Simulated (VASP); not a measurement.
# YP (Pm-3m) in VASP: notebook

The runs below take YP through single point, with r2SCAN.

Program: VASP 6.6.1. These are calculated values, not measurements. Logs are shortened: lines on timing, memory, paths and dates and some standing lists are left out, and cuts for length are marked.

## 1. The cell of the first run

The structure is cubic, space group Pm-3m (No. 221). Conventional cell: a = 3.544 Å, b = 3.544 Å, c = 3.544 Å, α = 90.00°, β = 90.00°, γ = 90.00°. Y (site symmetry m-3m) has 8 P at 3.07 Å and 6 Y at 3.54 Å within 4.0 Å. P (site symmetry m-3m) has 8 Y at 3.07 Å and 6 P at 3.54 Å within 4.0 Å.

## 2. Single point, r2SCAN (22.26 Å³/atom)

Input file POSCAR:

```
YP
1.0
    3.5442372836      0.0000000000      0.0000000000
    0.0000000000      3.5442372836      0.0000000000
    0.0000000000      0.0000000000      3.5442372836
Y P
1 1
Direct
    0.0000000000      0.0000000000      0.0000000000
    0.5000000000      0.5000000000      0.5000000000
```

Input file INCAR.step1:

```
SYSTEM = YP
ALGO = Normal
EDIFF = 1E-5
ENCUT = 550
GGA = PE
GGA_COMPAT = .FALSE.
ISMEAR = -1
LASPH = .TRUE.
LCHARG = .FALSE.
LREAL = .FALSE.
LWAVE = .TRUE.
NBANDS = 15
NELM = 120
PREC = Accurate
SIGMA = 0.02
```

Input file INCAR.step2:

```
SYSTEM = YP
ALGO = Normal
EDIFF = 1E-6
ENCUT = 550
GGA_COMPAT = .FALSE.
ISIF = 2
ISMEAR = -1
ISTART = 1
LASPH = .TRUE.
LCHARG = .FALSE.
LMIXTAU = .TRUE.
LREAL = .FALSE.
LWAVE = .FALSE.
METAGGA = R2SCAN
NBANDS = 15
NELM = 120
PREC = Accurate
SIGMA = 0.02
```

Input file KPOINTS:

```
k-points
0
G
  6 6 6
  0 0 0
```

Potentials or basis: VASP PAW PBE potentials, release 64 (Y_sv, P).

Started as:

```sh
$ cat potpaw_PBE.64/Y_sv/POTCAR potpaw_PBE.64/P/POTCAR > POTCAR
$ cp INCAR.step1 INCAR
$ mpirun -np 1 vasp_std > vasp.out
$ cp INCAR.step2 INCAR
$ mpirun -np 1 vasp_std > vasp.out
```

OUTCAR:

```text
SYSTEM = YP
   EDIFF = 1E-6
   ENCUT = 550
   ISIF = 2
   ISMEAR = -1
   ISTART = 1
   LASPH = .TRUE.
   LREAL = .FALSE.
   METAGGA = R2SCAN
   NELM = 120
   PREC = Accurate

 ion  position               nearest neighbor table
   1  0.000  0.000  0.000-   2 3.07   2 3.07   2 3.07   2 3.07   2 3.07   2 3.07   2 3.07   2 3.07

   2  0.500  0.500  0.500-   1 3.07   1 3.07   1 3.07   1 3.07   1 3.07   1 3.07   1 3.07   1 3.07

  LATTYP: Found a simple cubic cell.
 ALAT       =     3.5442372836

  Lattice vectors:

 A1 = (   3.5442372836,   0.0000000000,   0.0000000000)
 A2 = (   0.0000000000,   3.5442372836,   0.0000000000)
 A3 = (   0.0000000000,   0.0000000000,   3.5442372836)

Analysis of symmetry for initial positions (statically):
=====================================================================
 Subroutine PRICEL returns:
 Original cell was already a primitive cell.

 Routine SETGRP: Setting up the symmetry group for a
 simple cubic supercell.

 Subroutine GETGRP returns: Found 48 space group operations
 (whereof 48 operations were pure point group operations)
 out of a pool of 48 trial point group operations.

The static configuration has the point symmetry O_h .

Analysis of symmetry for dynamics (positions and initial velocities):
=====================================================================
 Subroutine PRICEL returns:
 Original cell was already a primitive cell.

 Routine SETGRP: Setting up the symmetry group for a
 simple cubic supercell.

 Subroutine GETGRP returns: Found 48 space group operations
 (whereof 48 operations were pure point group operations)
 out of a pool of 48 trial point group operations.

The dynamic configuration has the point symmetry O_h .

 Subroutine INISYM returns: Found 48 space group operations
 (whereof 48 operations are pure point group operations),
 and found     1 'primitive' translations

----------------------------------------------------------------------------------------

                                     Primitive cell

  volume of cell :      44.5214

  direct lattice vectors                    reciprocal lattice vectors
     3.544237284  0.000000000  0.000000000     0.282148152  0.000000000  0.000000000
     0.000000000  3.544237284  0.000000000     0.000000000  0.282148152  0.000000000
     0.000000000  0.000000000  3.544237284     0.000000000  0.000000000  0.282148152

  length of vectors
     3.544237284  3.544237284  3.544237284     0.282148152  0.282148152  0.282148152

  position of ions in fractional coordinates (direct lattice)
     0.000000000  0.000000000  0.000000000
     0.500000000  0.500000000  0.500000000

  ion indices of the primitive-cell ions
   primitive index   ion index
                 1           1
                 2           2

----------------------------------------------------------------------------------------

 KPOINTS: k-points

Automatic generation of k-mesh.
 Grid dimensions read from file:
 generate k-points for:    6    6    6

 Generating k-lattice:

  Cartesian coordinates                     Fractional coordinates (reciprocal lattice)
     0.047024692  0.000000000  0.000000000     0.166666667  0.000000000  0.000000000
     0.000000000  0.047024692  0.000000000     0.000000000  0.166666667  0.000000000
     0.000000000  0.000000000  0.047024692     0.000000000  0.000000000  0.166666667

  Length of vectors
     0.047024692  0.047024692  0.047024692

  Shift w.r.t. Gamma in fractional coordinates (k-lattice)
     0.000000000  0.000000000  0.000000000

 Subroutine IBZKPT returns following result:
 ===========================================

 Found     20 irreducible k-points:

 Following reciprocal coordinates:
            Coordinates               Weight
  0.000000  0.000000  0.000000      1.000000
  0.166667  0.000000  0.000000      6.000000
  0.333333  0.000000  0.000000      6.000000
  0.500000  0.000000  0.000000      3.000000
  0.166667  0.166667  0.000000     12.000000
  0.333333  0.166667  0.000000     24.000000
[... 12 lines left out ...]
  0.500000  0.500000  0.333333      6.000000
  0.500000  0.500000  0.500000      1.000000
   k-points           NKPTS =     20   k-points in BZ     NKDIM =     20   number of bands    NBANDS=     15
   number of dos      NEDOS =    301   number of ions     NIONS =      2
   total plane-waves  NPLWV =  21952
   dimension x,y,z NGX =    28 NGY =   28 NGZ =   28
   dimension x,y,z NGXF=    56 NGYF=   56 NGZF=   56
   ions per type =               1   1
   NGX,Y,Z   is equivalent  to a cutoff of  13.13, 13.13, 13.13 a.u.
   NGXF,Y,Z  is equivalent  to a cutoff of  26.27, 26.27, 26.27 a.u.
 SYSTEM =  YP
   PREC   = accura    normal or accurate (medium, high low for compatibility)
   ISTART =      1    job   : 0-new  1-cont  2-samecut
   ICHARG =      0    charge: 1-file 2-atom 10-const
   ISPIN  =      1    spin polarized calculation?
   LNONCOLLINEAR =      F non collinear calculations
   LSORBIT =      F    spin-orbit coupling
   LASPH  =      T    aspherical Exc in radial PAW
   ENCUT  =  550.0 eV  40.42 Ry    6.36 a.u.   6.78  6.78  6.78*2*pi/ulx,y,z
   NELM   =    120;   NELMIN=  2; NELMDL=  0     # of ELM steps
   EDIFF  = 0.1E-05   stopping-criterion for ELM
   LREAL  =      F    real-space projection
   EDIFFG = 0.1E-04   stopping-criterion for IOM
   NSW    =      0    number of steps for IOM
   IBRION =     -1    ionic relax: 0-MD 1-quasi-New 2-CG
   NFREE  =      0    steps in history (QN), initial steepest desc. (CG)
   ISIF   =      2    stress and relaxation
   ISYM   =      2    0-nonsym 1-usesym 2-fastsym
   POTIM  = 0.5000    time-step for ionic-motion
   TEBEG  =    0.0;   TEEND  =   0.0 temperature during run
   PSTRESS=    0.0 pullay stress
   NELECT =      16.0000    total number of electrons
   NUPDOWN=      -1.0000    fix difference up-down
   EMIN   =  10.00;   EMAX   =-10.00  energy-range for DOS
   EFERMI =   0.00;   METHOD = LEGACY
   ISMEAR =    -1;   SIGMA  =   0.02  broadening in eV -4-tet -1-fermi 0-gaus
   EFERMI_NEDOS =   21; number of points for ismear=-14 and -15
   IALGO  =     38    algorithm
   IMIX   =      4    mixing-type and parameters
     AMIX     =   0.40;   BMIX     =  1.00
     AMIX_MAG =   1.60;   BMIX_MAG =  1.00
  volume/ion in A,a.u.               =      22.26       150.22
  Fermi-wavevector in a.u.,A,eV,Ry     =   1.163926  2.199501 18.432135  1.354724
  Thomas-Fermi vector in A             =   2.300470
   LORBIT       =      0    0 simple, 1 ext, 2 COOP (PROOUT), +10 PAW based schemes
   METAGGA = R2SCAN    functional components
   LHFCALC =     F    Hartree Fock is set to
   AEXX    =    0.0000 exact exchange contribution
   IVDW    =     0    specifies the selected vdW correction
   LEPSILON=     F    determine dielectric tensor
   LRPA    =     F    only Hartree local field effects (RPA)
 non-spin polarized calculation
  energy-cutoff  :      550.00
  volume of cell :       44.52
 maximum number of plane-waves:      1328
 NGX is ok and might be reduce to    28
   NGX = 13   NGY = 13   NGZ = 13

 number of electron      16.0000000 magnetization

 Free energy of the ion-electron system (eV)
  ---------------------------------------------------
  ext. energy  EPLUGINS =         0.00000000
  ---------------------------------------------------
  free energy    TOTEN  =       -31.70652576 eV

  energy without entropy =      -31.70494294  energy(sigma->0) =      -31.70573435

 E-fermi :   5.4652     XC(G=0): -10.8148

 val. band max:        5.4063720020   @ k =   0.0000   0.0000   0.0000
 cond. band min:       5.4782560992   @ k =   0.5000   0.3333   0.0000
 fundamental gap:      0.0718840972
 Fermi energy:         5.4652249123

 k-point     1 :       0.0000    0.0000    0.0000
  band No.  band energies     occupation
      1     -39.3585      2.00000
      2     -18.5204      2.00000
      3     -18.5204      2.00000
      4     -18.5204      2.00000
      5      -6.1251      2.00000
      6       4.8231      2.00000
      7       4.8231      2.00000
      8       5.4064      1.89984
      9       5.4064      1.89983
     10       5.4064      1.89983
     11       9.2904      0.00000
     12       9.2904      0.00000
     13       9.2904      0.00000
     14       9.5884      0.00000
     15      15.1804      0.00000

 k-point     2 :       0.1667    0.0000    0.0000
  band No.  band energies     occupation
      1     -39.3521      2.00000
      2     -18.6141      2.00000
      3     -18.5116      2.00000
      4     -18.5116      2.00000
      5      -5.8282      2.00000
      6       3.1199      2.00000
      7       5.0383      2.00000
      8       5.1084      2.00000
      9       5.1084      2.00000
     10       6.5008      0.00000
     11       9.4067      0.00000
     12       9.7022      0.00000
     13       9.7022      0.00000
     14      10.7450      0.00000
     15      13.8053      0.00000

 k-point     3 :       0.3333    0.0000    0.0000
  band No.  band energies     occupation
      1     -39.3391      2.00000
      2     -18.7958      2.00000
      3     -18.4938      2.00000
      4     -18.4938      2.00000
      5      -5.1077      2.00000
      6       1.0549      2.00000
      7       4.6010      2.00000
      8       4.6010      2.00000
      9       5.5660      0.01290
     10       8.4563      0.00000
     11       9.6616      0.00000
     12      10.7148      0.00000
     13      10.7148      0.00000
     14      11.8589      0.00000
     15      11.9390      0.00000
[... 271 lines left out ...]
 k-point    19 :       0.5000    0.5000    0.3333
  band No.  band energies     occupation
      1     -39.2899      2.00000
      2     -18.7728      2.00000
      3     -18.7728      2.00000
      4     -18.6844      2.00000
      5      -3.5400      2.00000
      6       1.3488      2.00000
      7       1.3488      2.00000
      8       2.1218      2.00000
      9       7.6296      0.00000
     10       8.8583      0.00000
     11       8.8583      0.00000
     12      11.0958      0.00000
     13      11.9093      0.00000
     14      12.0847      0.00000
     15      13.3184      0.00000

 k-point    20 :       0.5000    0.5000    0.5000
  band No.  band energies     occupation
      1     -39.2839      2.00000
      2     -18.7593      2.00000
      3     -18.7593      2.00000
      4     -18.7593      2.00000
      5      -3.0987      2.00000
      6       1.1159      2.00000
      7       1.1159      2.00000
      8       1.1159      2.00000
      9       9.5392      0.00000
     10       9.5392      0.00000
     11       9.5392      0.00000
     12      11.1289      0.00000
     13      11.1289      0.00000
     14      12.3885      0.00000
     15      12.3885      0.00000

------------------------ aborting loop because EDIFF is reached ----------------------------------------

  FORCE on cell =-STRESS in cart. coord.  units (eV):
  Direction    XX          YY          ZZ          XY          YZ          ZX
  --------------------------------------------------------------------------------------
  -------------------------------------------------------------------------------------
  Total       -1.3241504     -1.3241504     -1.3241504     -0.0000000     -0.0000000     -0.0000000
  in kB      -47.6518249    -47.6518249    -47.6518249     -0.0000000     -0.0000000     -0.0000000
  external PRESSURE =     -47.6518249 kB  Pullay stress =       0.0000000 kB

 VOLUME and BASIS-vectors are now :
 -----------------------------------------------------------------------------
  energy-cutoff  :      550.00
  volume of cell :       44.52
      direct lattice vectors                 reciprocal lattice vectors
     3.544237284  0.000000000  0.000000000     0.282148152  0.000000000  0.000000000
     0.000000000  3.544237284  0.000000000     0.000000000  0.282148152  0.000000000
     0.000000000  0.000000000  3.544237284     0.000000000  0.000000000  0.282148152

 POSITION                                       TOTAL-FORCE (eV/Angst)
 -----------------------------------------------------------------------------------
      0.00000      0.00000      0.00000         0.000000      0.000000      0.000000
      1.77212      1.77212      1.77212         0.000000      0.000000      0.000000
 -----------------------------------------------------------------------------------
    total drift:                               -0.000000      0.000000      0.000000

  FREE ENERGIE OF THE ION-ELECTRON SYSTEM (eV)
  ---------------------------------------------------
  free  energy   TOTEN  =       -31.7065257611 eV

  energy  without entropy=      -31.7049429445  energy(sigma->0) =      -31.70573435
```

Run time: 32 s. Hardware: 1 thread of Intel Xeon 6975P-C (Granite Rapids), shared host; peak memory 0.17 GiB.

Results:

```yaml
Free_energy: -31.7065 eV
Pressure: -4.8 GPa
Band_gap_on_the_k_mesh: zero (bands 8 and 9 overlap by 0.37 eV)
```

Levels at points of the mesh, in eV from the Fermi level:
```tsv
k point	band 5	band 6	band 7	band 8	band 9	band 10	band 11	band 12
(0.00, 0.00, 0.00)	-11.59	-0.64	-0.64	-0.06	-0.06	-0.06	3.83	3.83
(0.50, 0.00, 0.00)	-10.09	-5.37	-1.09	-1.09	0.45	4.34	4.87	5.52
(0.50, 0.50, 0.00)	-9.87	-3.29	-3.29	-0.47	0.96	1.98	1.98	2.87
(0.50, 0.50, 0.50)	-8.56	-4.35	-4.35	-4.35	4.07	4.07	4.07	5.66
```

Caveat: the cell stands under tension; the structure was generated, so it needn't be the stable form of YP; semilocal functionals underestimate gaps, and a narrow one can read as zero; the PAW data sets were made with another functional, which shifts forces and pressure a little.

## 3. Single point, r2SCAN

This run uses another cell than the first one, of 21.00 Å³/atom.

Input file POSCAR:

```
YP
1.0
    3.4760618989      0.0000000000      0.0000000000
    0.0000000000      3.4760618989      0.0000000000
    0.0000000000      0.0000000000      3.4760618989
Y P
1 1
Direct
    0.0000000000      0.0000000000      0.0000000000
    0.5000000000      0.5000000000      0.5000000000
```

Input file INCAR.step1:

```
  ALGO = Normal
  EDIFF = 1E-5
  ENCUT = 550
  GGA = PE
  GGA_COMPAT = False
  ISMEAR = -1
  LASPH = True
  LCHARG = False
  LREAL = False
  LWAVE = True
  NBANDS = 15
  NELM = 120
  PREC = Accurate
  SIGMA = 0.02
```

Input file INCAR.step2:

```
  ALGO = Normal
  EDIFF = 1E-6
  ENCUT = 550
  GGA_COMPAT = False
  ISIF = 2
  ISMEAR = -1
  ISTART = 1
  LASPH = True
  LCHARG = True
  LELF = True
  LMIXTAU = True
  LREAL = False
  LVHAR = True
  LWAVE = False
  METAGGA = R2SCAN
  NBANDS = 15
  NELM = 120
  PREC = Accurate
  SIGMA = 0.02
```

Input file KPOINTS:

```
k-points
0
Gamma
  8 8 8
```

Potentials or basis: VASP PAW PBE potentials, release 64 (Y_sv, P).

Started as:

```sh
$ cat potpaw_PBE.64/Y_sv/POTCAR potpaw_PBE.64/P/POTCAR > POTCAR
$ cp INCAR.step1 INCAR
$ mpirun -np 1 vasp_std > vasp.out
$ cp INCAR.step2 INCAR
$ mpirun -np 1 vasp_std > vasp.out
```

Wall time 48 s (1 thread of Intel Xeon 6975P-C (Granite Rapids), shared host); peak memory 0.19 GiB.

Results (log left out):

* Free energy: -31.7540 eV
* Pressure: 0.0 GPa
* Band gap on the k mesh: zero (bands 8 and 9 overlap by 0.32 eV)

Levels at points of the mesh, in eV from the Fermi level:
```csv
k point,band 4,band 5,band 6,band 7,band 8,band 9,band 10,band 11,band 12,band 13
"(0.00, 0.00, 0.00)",-23.75,-11.86,-0.76,-0.76,0.01,0.01,0.01,4.07,4.07,4.07
"(0.50, 0.00, 0.00)",-23.71,-10.19,-5.59,-1.14,-1.14,0.44,4.65,5.23,5.44,6.60
"(0.50, 0.50, 0.00)",-23.67,-10.04,-3.38,-3.38,-0.49,1.05,2.05,2.05,3.15,5.95
"(0.50, 0.50, 0.50)",-24.05,-8.56,-4.62,-4.62,-4.62,4.32,4.32,4.32,6.09,6.09
```

Caveat: the structure was generated, so it needn't be the stable form of YP; semilocal functionals underestimate gaps, and a narrow one can read as zero; the PAW data sets were made with another functional, which shifts forces and pressure a little.

The gap in the log of VASP goes by the Fermi energy; the results here count the filled bands.